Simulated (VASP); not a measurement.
These are PBE GGA, VASP's PBE PAW potentials (set 64) (plane waves; VASP 6.6.1) values and carry that method's errors.

Input for VASP

### KPOINTS
```
Automatic mesh
0
Gamma
4 4 6
0 0 0
```

### POSCAR
```
SnO2
1
    4.8191694294     0.0000000000     0.0000000000
    0.0000000000     4.8191694294     0.0000000000
    0.0000000000     0.0000000000     3.2392320430
Sn O
2 4
Direct
  0.5000000000   0.5000000000   0.5000000000
  0.0000000000   1.0000000000   0.0000000000
  0.1935524930   0.8064475070   0.5000000000
  0.8064475070   0.1935524930   0.5000000000
  0.6935524930   0.6935524930   0.0000000000
  0.3064475070   0.3064475070   0.0000000000
```

**INCAR**
```
# general
SYSTEM   =  SnO2
PREC     =  Accurate
ENCUT    =  480
LREAL    =  .FALSE.
LASPH    =  .TRUE.

# electronic loop
EDIFF    =  1E-6
NELM     =  100
ALGO     =  Normal
LMAXMIX  =  4

# smearing
ISMEAR   =  0
SIGMA    =  0.05

# functional
GGA      =  PE

# ions
IBRION   =  2
NSW      =  60
ISIF     =  3
EDIFFG   =  -0.02

# output
LWAVE    =  .FALSE.
LCHARG   =  .FALSE.
```

POTCAR, in this order: Sn O (PBE.64 set). Program: vasp_std.

The run wrote:

**OSZICAR**
```
       N       E                     dE             d eps       ncg     rms          rms(c)
DAV:   1     0.172110973305E+03    0.17211E+03   -0.15799E+04   968   0.136E+03
DAV:   2    -0.331092721336E+02   -0.20522E+03   -0.19668E+03  1316   0.295E+02
DAV:   3    -0.439350613284E+02   -0.10826E+02   -0.10736E+02  1148   0.730E+01
DAV:   4    -0.440662231328E+02   -0.13116E+00   -0.13085E+00  1156   0.850E+00
DAV:   5    -0.440685949623E+02   -0.23718E-02   -0.23712E-02  1112   0.107E+00    0.161E+01
DAV:   6    -0.378017309623E+02    0.62669E+01   -0.29195E+01  1052   0.349E+01    0.613E+00
DAV:   7    -0.376494760043E+02    0.15225E+00   -0.63531E-01  1060   0.631E+00    0.326E+00
DAV:   8    -0.375500680584E+02    0.99408E-01   -0.11929E-01  1084   0.330E+00    0.317E-01
DAV:   9    -0.375489215339E+02    0.11465E-02   -0.12003E-02  1200   0.728E-01    0.158E-01
DAV:  10    -0.375493869075E+02   -0.46537E-03   -0.71776E-04  1052   0.198E-01    0.250E-02
DAV:  11    -0.375493976582E+02   -0.10751E-04   -0.64107E-05  1128   0.565E-02    0.851E-03
DAV:  12    -0.375493949596E+02    0.26987E-05   -0.59631E-06  1052   0.188E-02    0.162E-03
DAV:  13    -0.375493949762E+02   -0.16614E-07   -0.39462E-07   572   0.467E-03
   1 F= -.37549395E+02 E0= -.37549395E+02  d E =-.375494E+02
       N       E                     dE             d eps       ncg     rms          rms(c)
DAV:   1    -0.375523345612E+02   -0.29396E-02   -0.72894E-02  1024   0.232E+00    0.406E-01
DAV:   2    -0.375495895424E+02    0.27450E-02   -0.12234E-02  1036   0.799E-01    0.701E-02
DAV:   3    -0.375495016952E+02    0.87847E-04   -0.25181E-04  1028   0.123E-01    0.410E-02
DAV:   4    -0.375494460726E+02    0.55623E-04   -0.72965E-05  1092   0.603E-02    0.854E-03
DAV:   5    -0.375494445316E+02    0.15409E-05   -0.61072E-06  1068   0.174E-02    0.348E-03
DAV:   6    -0.375494436651E+02    0.86657E-06   -0.11358E-06   544   0.754E-03
   2 F= -.37549444E+02 E0= -.37549444E+02  d E =-.486889E-04
       N       E                     dE             d eps       ncg     rms          rms(c)
DAV:   1    -0.375502155518E+02   -0.77102E-03   -0.16194E-02  1020   0.110E+00    0.192E-01
DAV:   2    -0.375496133910E+02    0.60216E-03   -0.27283E-03  1036   0.377E-01    0.331E-02
DAV:   3    -0.375495954404E+02    0.17951E-04   -0.56144E-05  1012   0.581E-02    0.194E-02
DAV:   4    -0.375495861571E+02    0.92832E-05   -0.16095E-05  1100   0.283E-02    0.400E-03
DAV:   5    -0.375495862278E+02   -0.70664E-07   -0.12219E-06   584   0.816E-03
   3 F= -.37549586E+02 E0= -.37549586E+02  d E =-.191252E-03
```

File OUTCAR:
```
------------------------ aborting loop because EDIFF is reached ----------------------------------------
  FORCE on cell =-STRESS in cart. coord.  units (eV):
  Direction    XX          YY          ZZ          XY          YZ          ZX
  --------------------------------------------------------------------------------------
  Total        0.0186957      0.0186957     -0.1147940      0.0000000      0.0000000      0.0000000
  in kB        0.3973410      0.3973410     -2.4397248      0.0000000      0.0000000      0.0000000
  external PRESSURE =      -0.5483476 kB  Pullay stress =       0.0000000 kB
  volume of cell :       75.39
      direct lattice vectors                 reciprocal lattice vectors
     4.823457386  0.000000000  0.000000000     0.207320169 -0.000000000  0.000000000
     0.000000000  4.823457386  0.000000000    -0.000000000  0.207320169  0.000000000
     0.000000000  0.000000000  3.240200346     0.000000000  0.000000000  0.308622892
 POSITION                                       TOTAL-FORCE (eV/Angst)
 -----------------------------------------------------------------------------------
      2.41173      2.41173      1.62010         0.000000      0.000000      0.000000
      0.00000      0.00000      0.00000         0.000000      0.000000      0.000000
      0.93350      3.88995      1.62010        -0.005630      0.005630     -0.000000
      3.88995      0.93350      1.62010         0.005630     -0.005630      0.000000
      3.34523      3.34523      0.00000        -0.005630     -0.005630      0.000000
      1.47823      1.47823      0.00000         0.005630      0.005630     -0.000000
 -----------------------------------------------------------------------------------
    total drift:                                0.000000     -0.000000      0.000000
  FREE ENERGIE OF THE ION-ELECTRON SYSTEM (eV)
  ---------------------------------------------------
  free  energy   TOTEN  =       -37.5495862278 eV

  energy  without entropy=      -37.5495862278  energy(sigma->0) =      -37.54958623

 reached required accuracy - stopping structural energy minimisation
```
(Selected blocks of OUTCAR.)

File CONTCAR:
```
SnO2
   1.00000000000000
     4.8234573857702570    0.0000000000000000    0.0000000000000000
     0.0000000000000000    4.8234573857702570    0.0000000000000000
     0.0000000000000000    0.0000000000000000    3.2402003456355861
  Sn              O
     2     4
Direct
     0.5000000000000000    0.5000000000000000    0.5000000000000000
     0.0000000000000000    0.0000000000000000    0.0000000000000000
     0.1935340763122987    0.8064659236877013    0.5000000000000000
     0.8064659236877013    0.1935340763122987    0.5000000000000000
     0.6935340763122987    0.6935340763122987    0.0000000000000000
     0.3064659236877013    0.3064659236877013    0.0000000000000000
```

The structure comes from a computed database's SnO2 entry (P4_2/mnm); how it stands against other phases isn't given here. This run relaxes it. Symmetry was kept, so distortions that lower it aren't found. The start is the result of an earlier pass.
